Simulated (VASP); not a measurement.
OSZICAR of a VASP run on Nb:

File OSZICAR:
```
...
DAV:   7    -0.580023386299E+02    0.35523E-03   -0.28455E-03  2016   0.342E-01    0.489E-02
DAV:   8    -0.580023714932E+02   -0.32863E-04   -0.20242E-04  2040   0.989E-02    0.207E-02
DAV:   9    -0.580023748654E+02   -0.33722E-05   -0.21122E-05  1120   0.331E-02
   2 F= -.58002375E+02 E0= -.58000475E+02  d E =-.179312E+00
       N       E                     dE             d eps       ncg     rms          rms(c)
DAV:   1    -0.569757288903E+02    0.10266E+01   -0.18659E+02  1476   0.955E+01    0.323E+00
DAV:   2    -0.587875759458E+02   -0.18118E+01   -0.16053E+01  1896   0.261E+01    0.410E+00
DAV:   3    -0.580578915926E+02    0.72968E+00   -0.49378E+00  1992   0.127E+01    0.176E+00
DAV:   4    -0.580146926268E+02    0.43199E-01   -0.42577E-01  1866   0.438E+00    0.946E-01
DAV:   5    -0.580125847880E+02    0.21078E-02   -0.61796E-02  2368   0.175E+00    0.271E-01
DAV:   6    -0.580132613368E+02   -0.67655E-03   -0.71087E-03  2040   0.414E-01    0.114E-01
DAV:   7    -0.580134330787E+02   -0.17174E-03   -0.32249E-03  2442   0.313E-01    0.844E-02
DAV:   8    -0.580132834591E+02    0.14962E-03   -0.14628E-03  2010   0.231E-01    0.318E-02
DAV:   9    -0.580132845511E+02   -0.10921E-05   -0.11325E-04  1792   0.636E-02    0.138E-02
DAV:  10    -0.580132866086E+02   -0.20575E-05   -0.15582E-05  1074   0.327E-02
   3 F= -.58013287E+02 E0= -.58014241E+02  d E =-.190224E+00
       N       E                     dE             d eps       ncg     rms          rms(c)
DAV:   1    -0.577839030773E+02    0.22938E+00   -0.55324E+01  1428   0.517E+01    0.160E+00
DAV:   2    -0.585680384055E+02   -0.78414E+00   -0.61966E+00  1984   0.153E+01    0.400E+00
DAV:   3    -0.580638154273E+02    0.50422E+00   -0.19771E+00  1990   0.748E+00    0.936E-01
DAV:   4    -0.580689461587E+02   -0.51307E-02   -0.12888E-01  2064   0.194E+00    0.725E-01
DAV:   5    -0.580703201953E+02   -0.13740E-02   -0.33114E-02  2224   0.114E+00    0.428E-01
DAV:   6    -0.580690334066E+02    0.12868E-02   -0.29455E-02  2098   0.108E+00    0.202E-01
DAV:   7    -0.580682072460E+02    0.82616E-03   -0.63362E-03  2258   0.546E-01    0.110E-01
DAV:   8    -0.580681083014E+02    0.98945E-04   -0.89250E-04  2028   0.186E-01    0.474E-02
DAV:   9    -0.580681152140E+02   -0.69126E-05   -0.18492E-04  2008   0.836E-02    0.149E-02
DAV:  10    -0.580681228328E+02   -0.76188E-05   -0.13517E-05   978   0.355E-02
   4 F= -.58068123E+02 E0= -.58068416E+02  d E =-.245060E+00
       N       E                     dE             d eps       ncg     rms          rms(c)
DAV:   1    -0.580564419973E+02    0.11673E-01   -0.28660E+00  1428   0.118E+01    0.364E-01
DAV:   2    -0.580898757807E+02   -0.33434E-01   -0.26652E-01  1912   0.326E+00    0.722E-01
DAV:   3    -0.580708292919E+02    0.19046E-01   -0.91737E-02  1948   0.180E+00    0.179E-01
DAV:   4    -0.580708638364E+02   -0.34544E-04   -0.50531E-03  2076   0.445E-01    0.110E-01
DAV:   5    -0.580709216597E+02   -0.57823E-04   -0.13048E-03  2160   0.239E-01    0.547E-02
DAV:   6    -0.580708916109E+02    0.30049E-04   -0.88488E-04  2290   0.177E-01    0.242E-02
DAV:   7    -0.580708779772E+02    0.13634E-04   -0.14311E-04  1848   0.804E-02    0.107E-02
DAV:   8    -0.580708782431E+02   -0.26589E-06   -0.83330E-06   964   0.233E-02
   5 F= -.58070878E+02 E0= -.58071627E+02  d E =-.247816E+00
       N       E                     dE             d eps       ncg     rms          rms(c)
DAV:   1    -0.580704377896E+02    0.44019E-03   -0.11625E-01  1448   0.237E+00    0.704E-02
DAV:   2    -0.580718350908E+02   -0.13973E-02   -0.11169E-02  1952   0.657E-01    0.150E-01
DAV:   3    -0.580710097832E+02    0.82531E-03   -0.37684E-03  1974   0.348E-01    0.354E-02
DAV:   4    -0.580710150810E+02   -0.52978E-05   -0.20086E-04  1840   0.852E-02    0.226E-02
DAV:   5    -0.580710196010E+02   -0.45200E-05   -0.55893E-05  1480   0.509E-02
   6 F= -.58071020E+02 E0= -.58071703E+02  d E =-.247957E+00
       N       E                     dE             d eps       ncg     rms          rms(c)
DAV:   1    -0.580547495404E+02    0.16266E-01   -0.52981E+00  1420   0.157E+01    0.371E-01
DAV:   2    -0.580849179753E+02   -0.30168E-01   -0.28875E-01  1740   0.380E+00    0.343E-01
DAV:   3    -0.580858512358E+02   -0.93326E-03   -0.50193E-02  2056   0.125E+00    0.330E-01
DAV:   4    -0.580829156383E+02    0.29356E-02   -0.11512E-02  2234   0.627E-01    0.155E-01
DAV:   5    -0.580829467684E+02   -0.31130E-04   -0.26535E-03  2064   0.330E-01    0.995E-02
DAV:   6    -0.580828232304E+02    0.12354E-03   -0.18601E-03  2058   0.287E-01    0.295E-02
DAV:   7    -0.580828141903E+02    0.90401E-05   -0.25849E-04  2114   0.105E-01    0.158E-02
DAV:   8    -0.580828127004E+02    0.14898E-05   -0.27021E-05  1092   0.441E-02
   7 F= -.58082813E+02 E0= -.58083512E+02  d E =-.117931E-01
       N       E                     dE             d eps       ncg     rms          rms(c)
DAV:   1    -0.580792559435E+02    0.35582E-02   -0.99329E-01  1412   0.680E+00    0.151E-01
DAV:   2    -0.580849330639E+02   -0.56771E-02   -0.53601E-02  1684   0.165E+00    0.157E-01
DAV:   3    -0.580849006298E+02    0.32434E-04   -0.87854E-03  2034   0.537E-01    0.132E-01
DAV:   4    -0.580844846008E+02    0.41603E-03   -0.16620E-03  2252   0.245E-01    0.692E-02
DAV:   5    -0.580844903222E+02   -0.57213E-05   -0.48237E-04  2000   0.144E-01    0.442E-02
DAV:   6    -0.580844697818E+02    0.20540E-04   -0.37130E-04  2012   0.127E-01    0.132E-02
DAV:   7    -0.580844676790E+02    0.21028E-05   -0.44074E-05  1438   0.459E-02
   8 F= -.58084468E+02 E0= -.58085041E+02  d E =-.134481E-01
       N       E                     dE             d eps       ncg     rms          rms(c)
DAV:   1    -0.580785183021E+02    0.59515E-02   -0.27459E+00  1388   0.115E+01    0.304E-01
DAV:   2    -0.581009224992E+02   -0.22404E-01   -0.16709E-01  1690   0.309E+00    0.534E-01
DAV:   3    -0.580914041976E+02    0.95183E-02   -0.47269E-02  2010   0.142E+00    0.189E-01
DAV:   4    -0.580909171367E+02    0.48706E-03   -0.39762E-03  2062   0.384E-01    0.119E-01
DAV:   5    -0.580908899958E+02    0.27141E-04   -0.79925E-04  2216   0.201E-01    0.555E-02
DAV:   6    -0.580908827749E+02    0.72209E-05   -0.59056E-04  2236   0.162E-01    0.240E-02
DAV:   7    -0.580908736187E+02    0.91562E-05   -0.14478E-04  2056   0.756E-02    0.120E-02
DAV:   8    -0.580908745028E+02   -0.88409E-06   -0.13229E-05   940   0.386E-02
   9 F= -.58090875E+02 E0= -.58091155E+02  d E =-.640682E-02
       N       E                     dE             d eps       ncg     rms          rms(c)
DAV:   1    -0.580807379399E+02    0.10136E-01   -0.33615E+00  1388   0.127E+01    0.338E-01
DAV:   2    -0.581082290253E+02   -0.27491E-01   -0.20649E-01  1706   0.343E+00    0.593E-01
DAV:   3    -0.580965123892E+02    0.11717E-01   -0.59324E-02  2010   0.158E+00    0.210E-01
DAV:   4    -0.580958965175E+02    0.61587E-03   -0.48647E-03  2058   0.424E-01    0.132E-01
DAV:   5    -0.580958663218E+02    0.30196E-04   -0.10146E-03  2256   0.225E-01    0.591E-02
DAV:   6    -0.580958616779E+02    0.46438E-05   -0.69800E-04  2274   0.176E-01    0.265E-02
DAV:   7    -0.580958492060E+02    0.12472E-04   -0.16806E-04  2090   0.815E-02    0.133E-02
DAV:   8    -0.580958507490E+02   -0.15430E-05   -0.15421E-05   990   0.433E-02
  10 F= -.58095851E+02 E0= -.58095790E+02  d E =-.113831E-01
       N       E                     dE             d eps       ncg     rms          rms(c)
DAV:   1    -0.580378053694E+02    0.58044E-01   -0.13454E+01  1388   0.255E+01    0.724E-01
DAV:   2    -0.581467497007E+02   -0.10894E+00   -0.84982E-01  1722   0.691E+00    0.117E+00
DAV:   3    -0.581030494803E+02    0.43700E-01   -0.26657E-01  2010   0.319E+00    0.455E-01
DAV:   4    -0.580993335039E+02    0.37160E-02   -0.23453E-02  2106   0.925E-01    0.269E-01
DAV:   5    -0.580992760723E+02    0.57432E-04   -0.43697E-03  2216   0.463E-01    0.122E-01
DAV:   6    -0.580992427624E+02    0.33310E-04   -0.31834E-03  2218   0.376E-01    0.558E-02
DAV:   7    -0.580991865264E+02    0.56236E-04   -0.75173E-04  2444   0.173E-01    0.268E-02
DAV:   8    -0.580991890742E+02   -0.25478E-05   -0.67757E-05  1666   0.781E-02
  11 F= -.58099189E+02 E0= -.58098549E+02  d E =-.147214E-01
       N       E                     dE             d eps       ncg     rms          rms(c)
DAV:   1    -0.580979413913E+02    0.12451E-02   -0.28805E-01  1388   0.374E+00    0.937E-02
DAV:   2    -0.581001341931E+02   -0.21928E-02   -0.16979E-02  1690   0.983E-01    0.158E-01
DAV:   3    -0.580993114455E+02    0.82275E-03   -0.45017E-03  2002   0.448E-01    0.609E-02
DAV:   4    -0.580992590796E+02    0.52366E-04   -0.39654E-04  2002   0.122E-01    0.389E-02
DAV:   5    -0.580992611966E+02   -0.21170E-05   -0.86539E-05  1616   0.668E-02
  12 F= -.58099261E+02 E0= -.58098689E+02  d E =-.147935E-01
       N       E                     dE             d eps       ncg     rms          rms(c)
DAV:   1    -0.580945414728E+02    0.47176E-02   -0.93401E-01  1476   0.661E+00    0.169E-01
DAV:   2    -0.580997542212E+02   -0.52127E-02   -0.54448E-02  1552   0.153E+00    0.105E-01
DAV:   3    -0.580999284615E+02   -0.17424E-03   -0.32083E-03  2208   0.301E-01    0.762E-02
DAV:   4    -0.581002157425E+02   -0.28728E-03   -0.17967E-03  2198   0.245E-01    0.102E-01
DAV:   5    -0.580998774140E+02    0.33833E-03   -0.10408E-03  2064   0.195E-01    0.238E-02
DAV:   6    -0.580998835690E+02   -0.61550E-05   -0.20929E-04  1856   0.779E-02    0.144E-02
DAV:   7    -0.580998780018E+02    0.55672E-05   -0.56469E-05  1472   0.500E-02
  13 F= -.58099878E+02 E0= -.58099247E+02  d E =-.616805E-03
```

Task: Which electronic solver shows in the log?

Result: It is blocked Davidson (ALGO = Normal, or the opening steps of other solvers). The INCAR had ALGO = Normal.

Task: Can the final energy be trusted as converged?

Result: The calculation finished and met its thresholds. It stopped with EDIFF = 1E-5, NELM = 100, NSW = 50 and EDIFFG = -0.03 after 13 ionic steps (PBE GGA, plane waves, VASP's PBE PAW potentials (set 64)).

The cell is a thin slab with vacuum, built from Nb (bcc): (100) face.
